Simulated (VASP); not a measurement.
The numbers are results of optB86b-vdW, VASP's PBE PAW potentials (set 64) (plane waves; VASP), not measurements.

A VASP calculation is set up with these files.

File POSCAR:
```
BN
1.0
  1.2520000000  -2.1685280000   0.0000000000
  1.2520000000   2.1685280000   0.0000000000
  0.0000000000   0.0000000000   6.6600000000
B N
2 2
Direct
  0.3333330000   0.6666670000   0.2500000000
  0.6666670000   0.3333330000   0.7500000000
  0.6666670000   0.3333330000   0.2500000000
  0.3333330000   0.6666670000   0.7500000000
```

### KPOINTS
```
Automatic mesh
0
G
  9 9 3
```

### INCAR
```
PARAM1=0.1234
ENCUT=520
LUSE_VDW=T
ISIF=3   # ions, shape and volume
PARAM2=1.0
AGGAC=0.0
SIGMA=0.05
PREC=Accurate
SYSTEM=BN
NSW=60   # most ionic steps
ISMEAR=0   # Gaussian
IBRION=2   # conjugate gradients
LREAL=F   # projection in real space or not
LASPH=T
EDIFF=1E-6
LCHARG=F
ALGO=Normal
NELM=100   # most electronic steps
EDIFFG=-0.02   # ionic stop
LWAVE=F
GGA=MK
```

POTCAR, in this order: B N (PBE.64 set). Program: vasp_std.

The resulting files:

**OSZICAR**
```
       N       E                     dE             d eps       ncg     rms          rms(c)
DAV:   1     0.704865095263E+02    0.70487E+02   -0.83359E+03   576   0.122E+03
DAV:   2    -0.304094362165E+02   -0.10090E+03   -0.93026E+02   848   0.269E+02
DAV:   3    -0.348957834726E+02   -0.44863E+01   -0.44553E+01   732   0.604E+01
DAV:   4    -0.349458773578E+02   -0.50094E-01   -0.50056E-01   704   0.674E+00
DAV:   5    -0.349467423384E+02   -0.86498E-03   -0.86458E-03   728   0.843E-01    0.114E+01
DAV:   6    -0.316939706102E+02    0.32528E+01   -0.84345E+00   668   0.238E+01    0.508E+00
DAV:   7    -0.314286024860E+02    0.26537E+00   -0.51789E-01   708   0.620E+00    0.315E+00
DAV:   8    -0.313512376405E+02    0.77365E-01   -0.29699E-01   696   0.415E+00    0.407E-01
DAV:   9    -0.313477501291E+02    0.34875E-02   -0.11763E-02   700   0.985E-01    0.177E-01
DAV:  10    -0.313483768819E+02   -0.62675E-03   -0.10631E-03   684   0.302E-01    0.349E-02
DAV:  11    -0.313484330300E+02   -0.56148E-04   -0.13238E-04   724   0.105E-01    0.216E-02
DAV:  12    -0.313484318889E+02    0.11411E-05   -0.30171E-05   680   0.484E-02    0.293E-03
DAV:  13    -0.313484320446E+02   -0.15566E-06   -0.85322E-07   516   0.927E-03
   1 F= -.31348432E+02 E0= -.31348432E+02  d E =-.313484E+02
       N       E                     dE             d eps       ncg     rms          rms(c)
DAV:   1    -0.313543016260E+02   -0.58697E-02   -0.68875E-01   648   0.844E+00    0.743E-01
DAV:   2    -0.313441749384E+02    0.10127E-01   -0.16102E-02   724   0.124E+00    0.350E-01
DAV:   3    -0.313417928190E+02    0.23821E-02   -0.47798E-03   696   0.540E-01    0.109E-01
DAV:   4    -0.313414446927E+02    0.34813E-03   -0.79274E-04   724   0.241E-01    0.457E-02
DAV:   5    -0.313414002602E+02    0.44432E-04   -0.14455E-04   720   0.106E-01    0.187E-02
DAV:   6    -0.313413990408E+02    0.12194E-05   -0.90528E-06   692   0.316E-02    0.418E-03
DAV:   7    -0.313413991092E+02   -0.68385E-07   -0.41950E-07   384   0.600E-03
   2 F= -.31341399E+02 E0= -.31341399E+02  d E =0.703294E-02
       N       E                     dE             d eps       ncg     rms          rms(c)
DAV:   1    -0.313568131520E+02   -0.15414E-01   -0.28817E-01   652   0.550E+00    0.481E-01
DAV:   2    -0.313526367394E+02    0.41764E-02   -0.66852E-03   712   0.798E-01    0.227E-01
DAV:   3    -0.313516412672E+02    0.99547E-03   -0.19456E-03   692   0.347E-01    0.701E-02
DAV:   4    -0.313515009754E+02    0.14029E-03   -0.30604E-04   736   0.151E-01    0.280E-02
DAV:   5    -0.313514878694E+02    0.13106E-04   -0.51615E-05   724   0.644E-02    0.121E-02
DAV:   6    -0.313514878833E+02   -0.13943E-07   -0.33636E-06   660   0.193E-02
   3 F= -.31351488E+02 E0= -.31351488E+02  d E =-.305584E-02
       N       E                     dE             d eps       ncg     rms          rms(c)
DAV:   1    -0.313526128352E+02   -0.11250E-02   -0.23561E-02   576   0.136E+00    0.131E-01
DAV:   2    -0.313520185355E+02    0.59430E-03   -0.94661E-04   632   0.280E-01    0.538E-02
DAV:   3    -0.313518934578E+02    0.12508E-03   -0.25615E-04   692   0.125E-01    0.202E-02
DAV:   4    -0.313518774667E+02    0.15991E-04   -0.36115E-05   736   0.528E-02    0.678E-03
DAV:   5    -0.313518763868E+02    0.10798E-05   -0.62293E-06   684   0.215E-02    0.367E-03
DAV:   6    -0.313518763596E+02    0.27220E-07   -0.42681E-07   360   0.714E-03
   4 F= -.31351876E+02 E0= -.31351876E+02  d E =-.388476E-03
       N       E                     dE             d eps       ncg     rms          rms(c)
DAV:   1    -0.313595505588E+02   -0.76742E-02   -0.21361E-01   580   0.411E+00    0.396E-01
DAV:   2    -0.313541556437E+02    0.53949E-02   -0.86358E-03   640   0.847E-01    0.162E-01
DAV:   3    -0.313530238668E+02    0.11318E-02   -0.23025E-03   692   0.377E-01    0.609E-02
DAV:   4    -0.313528787242E+02    0.14514E-03   -0.32462E-04   732   0.158E-01    0.202E-02
DAV:   5    -0.313528688575E+02    0.98667E-05   -0.54292E-05   680   0.637E-02    0.110E-02
DAV:   6    -0.313528685345E+02    0.32298E-06   -0.41478E-06   672   0.213E-02
   5 F= -.31352869E+02 E0= -.31352869E+02  d E =-.138065E-02
       N       E                     dE             d eps       ncg     rms          rms(c)
DAV:   1    -0.313809632136E+02   -0.28094E-01   -0.86953E-01   580   0.832E+00    0.800E-01
DAV:   2    -0.313592001936E+02    0.21763E-01   -0.35185E-02   640   0.171E+00    0.328E-01
DAV:   3    -0.313546426090E+02    0.45576E-02   -0.92081E-03   684   0.759E-01    0.123E-01
DAV:   4    -0.313540578628E+02    0.58475E-03   -0.12887E-03   728   0.316E-01    0.402E-02
DAV:   5    -0.313540200000E+02    0.37863E-04   -0.20685E-04   676   0.125E-01    0.220E-02
DAV:   6    -0.313540184209E+02    0.15792E-05   -0.15887E-05   684   0.418E-02    0.339E-03
DAV:   7    -0.313540186239E+02   -0.20309E-06   -0.64906E-07   388   0.799E-03
   6 F= -.31354019E+02 E0= -.31354019E+02  d E =-.253074E-02
```

File OUTCAR:
```
------------------------ aborting loop because EDIFF is reached ----------------------------------------
  FORCE on cell =-STRESS in cart. coord.  units (eV):
  Direction    XX          YY          ZZ          XY          YZ          ZX
  --------------------------------------------------------------------------------------
  Total       -0.0049252     -0.0049252     -0.0436876      0.0000000     -0.0000000      0.0000000
  in kB       -0.2214237     -0.2214238     -1.9640714      0.0000000     -0.0000000      0.0000000
  external PRESSURE =      -0.8023063 kB  Pullay stress =       0.0000000 kB
  volume of cell :       35.64
      direct lattice vectors                 reciprocal lattice vectors
     1.256412840 -2.176171267 -0.000000000     0.397958365 -0.229761328  0.000000000
     1.256412840  2.176171267 -0.000000000     0.397958365  0.229761328  0.000000000
    -0.000000000 -0.000000000  6.517124546     0.000000000  0.000000000  0.153441904
  FREE ENERGIE OF THE ION-ELECTRON SYSTEM (eV)
  ---------------------------------------------------
  free  energy   TOTEN  =       -31.3540186239 eV

  energy  without entropy=      -31.3540186239  energy(sigma->0) =      -31.35401862

 reached required accuracy - stopping structural energy minimisation
```
(Selected blocks of OUTCAR.)

CONTCAR:
```
BN
   1.00000000000000
     1.2564128398257974   -2.1761712668824131   -0.0000000000000000
     1.2564128398257974    2.1761712668824131   -0.0000000000000000
    -0.0000000000000000   -0.0000000000000000    6.5171245459737852
  B               N
     2     2
Direct
     0.3333330000000032    0.6666669999999968    0.2500000000000000
     0.6666669999999968    0.3333330000000032    0.7500000000000000
     0.6666669999999968    0.3333330000000032    0.2500000000000000
     0.3333330000000032    0.6666669999999968    0.7500000000000000
```

OUTCAR:
```
 val. band max:        2.2673487514   @ k =   0.3333   0.3333   0.3333

 cond. band min:       6.6436851258   @ k =   0.4444   0.1111   0.0000


 Fermi energy:         2.4816265201

 k-point     1 :       0.0000    0.0000    0.0000
  band No.  band energies     occupation
      1     -15.3933      2.00000
      2     -15.0443      2.00000
      3      -3.9821      2.00000
      4      -1.6006      2.00000
      5       0.9454      2.00000
      6       0.9455      2.00000
      7       0.9916      2.00000
      8       0.9917      2.00000
      9       7.5447      0.00000
     10      12.7296      0.00000
     11      13.8011      0.00000
     12      13.8012      0.00000

 k-point     2 :       0.1111   -0.0000    0.0000
  band No.  band energies     occupation
      1     -15.1538      2.00000
      2     -14.8144      2.00000
      3      -3.6526      2.00000
      4      -1.3088      2.00000
      5       0.0009      2.00000
      6       0.0438      2.00000
      7       0.5089      2.00000
      8       0.5633      2.00000
      9       7.9707      0.00000
     10      12.5139      0.00000
     11      13.5247      0.00000
     12      13.8495      0.00000

 k-point     3 :       0.2222   -0.0000    0.0000
  band No.  band energies     occupation
      1     -14.4603      2.00000
      2     -14.1508      2.00000
      3      -2.6866      2.00000
      4      -2.1697      2.00000
      5      -2.1020      2.00000
      6      -0.4693      2.00000
      7      -0.4193      2.00000
      8      -0.3523      2.00000
      9       9.0261      0.00000
     10      11.5428      0.00000
     11      12.1475      0.00000
     12      12.9639      0.00000

 k-point     4 :       0.3333    0.0000    0.0000
  band No.  band energies     occupation
      1     -13.4201      2.00000
      2     -13.1691      2.00000
      3      -4.5477      2.00000
      4      -4.4480      2.00000
      5      -1.2771      2.00000
      6      -1.2016      2.00000
...
```

The compound is BN in the hex structure. This run relaxes it. Symmetry was kept, so distortions that lower it aren't found. The run stops with a stress of about -2 kB left along c, so c would still shrink a little. The band edges are the extremes on the 9×9×3 mesh, which misses M, so the gap between them can be too wide.
